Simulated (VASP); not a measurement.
# Ti2Si13Sn in VASP: a series of runs, part 2 of 2

VASP 6.6.1. Earlier steps stand in the parts before.

## 3. Single point, PBE

File INCAR:

```
SYSTEM = Ti2Si13Sn
PREC     = Accurate       ! precision mode
ENCUT    = 520            ! plane-wave cutoff, eV
EDIFF    = 1E-6           ! SCF threshold, eV
ISMEAR   = -1             ! smearing method
SIGMA    = 0.206          ! smearing width, eV
LREAL    = Auto         
LASPH    = .TRUE.         ! aspherical terms in the spheres
NELM     = 60             ! most SCF steps
ALGO     = Normal         ! electronic algorithm
ISIF     = 2              ! what is computed and relaxed
LWAVE    = .FALSE.        ! write WAVECAR
LCHARG   = .FALSE.        ! write CHGCAR
GGA      = PE             ! functional
ISYM     = 0            
NBANDS   = 59             ! bands
```

File KPOINTS:

```
Automatic mesh
0
Gamma
  1 1 1
  0.25 0.25 0.25
```

File POSCAR:

```
Ti2Si13Sn
1.0
    6.7816700000     -0.0349430000      0.1121080000
   -0.0349430000      6.4658950000      0.1319420000
    0.1121080000      0.1319420000      6.4600740000
Si Ti Sn
13 2 1
Direct
    0.6307025277      0.4790302306      0.0141233668
   -0.0364754961      0.8722126040      0.3611383894
    1.0015176008      0.1679490295      0.0240729958
    0.6276538004      1.1044944827      0.2116744757
    0.2591982731      0.6678506100      0.3034533745
    0.3045252352      0.3727657875      0.1602642356
    0.2555594530      0.1002330103      0.4295818898
    0.8173829962      0.6537625333      0.6522253601
    0.5037978385      0.3939910307      0.4425245388
    0.8585737014      0.4442972272      0.2908317389
    0.4803617930      0.2413263175      0.7880481745
    0.3788348272      0.9265038596      1.0566154216
    0.2128892982      0.5103703718      0.7385726725
    0.1293230698     -0.1059732769      0.7733399301
    0.5733042728     -0.0603308241      0.5997919179
    0.8548207349      0.2119358057      0.5631135995
```

Potentials or basis: VASP PAW PBE potentials, release 64 (Si, Ti_sv, Sn_d).

On the command line:

```sh
$ cat potpaw_PBE.64/Si/POTCAR potpaw_PBE.64/Ti_sv/POTCAR potpaw_PBE.64/Sn_d/POTCAR > POTCAR
$ mpirun -np 1 vasp_std > vasp.out
```

It took 70 s on 1 thread of Intel Xeon 8259CL, shared host; peak memory 0.32 GiB.

The run converged. Its results:

```
Free energy   : -82.6158 eV
Pressure      : 3.9 GPa
Largest force : 5.636 eV/Å
```

Forces on the atoms (eV/Å):
```
Si   0.596  0.664 -0.131
Si  -0.445 -1.546 -0.501
Si   0.452  0.731  0.061
Si   0.175 -0.172 -0.748
Si  -0.242  1.968  1.599
Si  -1.548 -2.405 -2.035
Si   0.396 -0.337 -0.162
Si   0.963 -0.895  0.511
Si   0.267  0.724  0.846
Si   0.504  3.629 -2.846
Si  -1.260  0.741  0.371
Si   0.083 -0.350 -0.036
Si  -0.418 -0.448  0.257
Ti  -0.345 -0.025 -1.551
Ti  -1.551 -1.573 -0.697
Sn   2.373 -0.706  5.063
```

Stress tensor (GPa, compression positive):
```
0.25 5.11 6.27
5.11 6.70 0.52
6.27 0.52 4.76
```

Levels at points of the mesh, in eV from the Fermi level:
```
           k point  band 43  band 44  band 45  band 46  band 47  band 48
(0.25, 0.25, 0.25)    -0.60    -0.36    -0.15     0.09     0.50     0.60
```

Caveat: the k points lie up to 0.97 Å⁻¹ apart; the atoms stand as in a frame of molecular dynamics; spin-orbit coupling is left out, which moves the levels of the heavy elements.

## 4. Single point, PBE

File INCAR:

```
PREC = Accurate ; ENCUT = 520
EDIFF = 1E-6 ; ISMEAR = -1
SIGMA = 0.206 ; LREAL = Auto
LASPH = True ; NELM = 100
ALGO = Normal ; ISIF = 2
LWAVE = False ; LCHARG = False
GGA = PE ; NBANDS = 59
ISYM = 0
```

KPOINTS is that of step 3.

File POSCAR:

```
Ti2Si13Sn
1.0
    6.7816700000     -0.0349430000      0.1121080000
   -0.0349430000      6.4658950000      0.1319420000
    0.1121080000      0.1319420000      6.4600740000
Si Ti Sn
13 2 1
Direct
    0.6256094498      0.6808432971      0.2042215537
   -0.0212331534      0.9381153635      0.0870125619
    1.0118840909      0.2970569447      0.1109294431
    0.7084895228      1.1012695783      0.2195607892
    0.3247771479      0.5868737306      0.4921387262
    0.4003016259      0.3533518888      0.2084743968
    0.2655874038      0.1183385133      0.4459536698
    0.8180428638      0.5456183871      0.7254147351
    0.6179281807      0.2938944149      0.4991574850
    1.0735222866      0.6411496443      0.2524958688
    0.4101032338      0.1986315043      0.7514270438
    0.3224862696      0.9311788333      1.0876451433
    0.2899303472      0.5209447238      0.9003588813
    0.1457620262     -0.1405780333      0.7545297558
    0.6127726039     -0.1342598211      0.8218233720
    0.9567474077      0.2246390248      0.6772163352
```

Potentials or basis: VASP PAW PBE potentials, release 64 (Si, Ti_sv, Sn_d).

On the command line:

```sh
$ cat potpaw_PBE.64/Si/POTCAR potpaw_PBE.64/Ti_sv/POTCAR potpaw_PBE.64/Sn_d/POTCAR > POTCAR
$ mpirun -np 1 vasp_std > vasp.out
```

OUTCAR:

```text
PREC = Accurate
   ENCUT = 520
   EDIFF = 1E-6
   ISMEAR = -1
   LREAL = Auto
   LASPH = True
   NELM = 100
   ISIF = 2
   GGA = PE
   ISYM = 0

 ion  position               nearest neighbor table
   1  0.626  0.681  0.204-   6 2.60  15 2.71  12 2.74   5 2.76   4 2.78   2 2.96  10 3.08   9 3.08

   2  0.979  0.938  0.087-  10 2.27   4 2.28  12 2.33   3 2.34  14 2.47   1 2.96  16 3.18
   3  0.012  0.297  0.111-   2 2.34   4 2.47  10 2.48  13 2.67   6 2.75  16 2.90   7 3.01
[... 245 lines left out ...]
  Total       10.0739791      4.0970988      7.3269970      0.6127231      3.8921344      5.7076118
  in kB       57.0201323     23.1901530     41.4718290      3.4680983     22.0300258     32.3058819
  external PRESSURE =      40.5607048 kB  Pullay stress =       0.0000000 kB

 VOLUME and BASIS-vectors are now :
 -----------------------------------------------------------------------------
  energy-cutoff  :      520.00
  volume of cell :      283.06
      direct lattice vectors                 reciprocal lattice vectors
     6.781670000 -0.034943000  0.112108000     0.147503286  0.000849726 -0.002577124
    -0.034943000  6.465895000  0.131942000     0.000849726  0.154727010 -0.003174925
     0.112108000  0.131942000  6.460074000    -0.002577124 -0.003174925  0.154906557

 POSITION                                       TOTAL-FORCE (eV/Angst)
 -----------------------------------------------------------------------------------
      4.24178      4.40735      1.47925        -0.446803      0.354882      0.291614
      6.61465      6.04303      0.79561        -0.895321     -0.600105     -0.501090
      0.08265      1.93496      0.75714         0.343976      1.552882     -0.111863
      4.82582      0.65901      1.51117        -1.315963     -0.301360     -0.495742
      2.23720      3.84825      3.29310         1.020460      0.866754      0.158577
      2.72574      2.29826      1.43826        -0.026836      0.361301     -1.230933
[... 8 lines left out ...]
      4.21750      5.68481      5.49196         0.607042     -0.611112      0.258369
      6.55642      1.50841      4.51177         0.568370     -2.092885      0.607073
 -----------------------------------------------------------------------------------
    total drift:                               -0.008563     -0.005670     -0.007126

  FREE ENERGIE OF THE ION-ELECTRON SYSTEM (eV)
  ---------------------------------------------------
  free  energy   TOTEN  =       -82.8385527241 eV

  energy  without entropy=      -81.7500952523  energy(sigma->0) =      -82.29432399
```

Run time: 75 s. Hardware: 1 thread of Intel Xeon 8259CL, shared host; peak memory 0.32 GiB.

What came out:

```yaml
Free_energy: -82.8386 eV
Pressure: 4.1 GPa
Largest_force: 2.981 eV/Å
```

Forces on the atoms (eV/Å):
```
Si  -0.447  0.355  0.292
Si  -0.895 -0.600 -0.501
Si   0.344  1.553 -0.112
Si  -1.316 -0.301 -0.496
Si   1.020  0.867  0.159
Si  -0.027  0.361 -1.231
Si  -0.555 -1.571 -1.410
Si  -1.005  2.503  0.272
Si   1.066  1.665 -0.352
Si  -0.405 -0.928  0.328
Si  -1.127  0.341  2.738
Si   1.733 -0.084  1.116
Si   0.701 -0.591 -0.168
Ti  -0.262 -0.867 -1.500
Ti   0.607 -0.611  0.258
Sn   0.568 -2.093  0.607
```

Stress tensor (GPa, compression positive):
```
5.70 0.35 3.23
0.35 2.32 2.20
3.23 2.20 4.15
```

Caveat: the k points lie up to 0.97 Å⁻¹ apart; the atoms stand as in a frame of molecular dynamics; spin-orbit coupling is left out, which moves the levels of the heavy elements.

## 5. Summary

| cell | pressure (GPa) | largest force (eV/Å) |
| --- | --- | --- |
| as given, atomic positions A | 4.0 | 4.15 |
| as given, atomic positions B | 3.9 | 5.64 |
| as given, atomic positions C | 4.1 | 2.98 |

Alike in all rows: task single point; level PBE; potentials or basis VASP PAW PBE potentials, release 64 (Si, Ti_sv, Sn_d); no spin polarisation; k mesh 1 × 1 × 1, shifted; cutoff (eV) 520; smearing fermi-dirac 0.206 eV.

Caveats: all runs use coarse meshes; the atoms stand as in a frame of molecular dynamics; spin-orbit coupling is left out, which moves the levels of the heavy elements.

Absolute energies hang on the potentials; compare differences alone.
